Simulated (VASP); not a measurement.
Input:

```
CELL_PARAMETERS angstrom
      4.69467     0.00000     0.00000
     -2.34733     4.06570     0.00000
      0.00000     0.00000    24.67217
ATOMIC_POSITIONS crystal
  Ta 0.00000 0.00000 0.32521
  Ta 0.66667 0.33333 0.36406
  Ta 0.33333 0.66667 0.40290
  Ta 0.00000 0.00000 0.44174
  Ta 0.66667 0.33333 0.48058
  Ta 0.33333 0.66667 0.51942
  Ta 0.00000 0.00000 0.55826
  Ta 0.66667 0.33333 0.59710
  Ta 0.33333 0.66667 0.63594
  Ta 0.00000 0.00000 0.67478
```

Level of theory: PBE GGA, VASP's PBE PAW potentials (set 64) (plane waves; VASP). Run with PREC = Normal, EDIFF = 1E-5, 400 eV cut-off, 7×7×1 Γ-centred mesh, first-order Methfessel-Paxton smearing of 0.10 eV, potentials Ta_pv.

The ions are relaxed. Which structure does the run end with?

```
CELL_PARAMETERS angstrom
      4.69467     0.00000     0.00000
     -2.34733     4.06570     0.00000
      0.00000     0.00000    24.67217
ATOMIC_POSITIONS crystal
  Ta 0.00000 0.00000 0.33789
  Ta 0.66667 0.33333 0.36902
  Ta 0.33333 0.66667 0.39999
  Ta 0.00000 0.00000 0.44350
  Ta 0.66667 0.33333 0.48253
  Ta 0.33333 0.66667 0.51747
  Ta 0.00000 0.00000 0.55650
  Ta 0.66667 0.33333 0.60001
  Ta 0.33333 0.66667 0.63098
  Ta 0.00000 0.00000 0.66211
```

How much energy does the relaxation gain?

The energy (σ→0) changes by -85.8 meV/atom, in 14 ionic steps.

The cell is a thin slab with vacuum, built from Ta (bcc): (111) face.
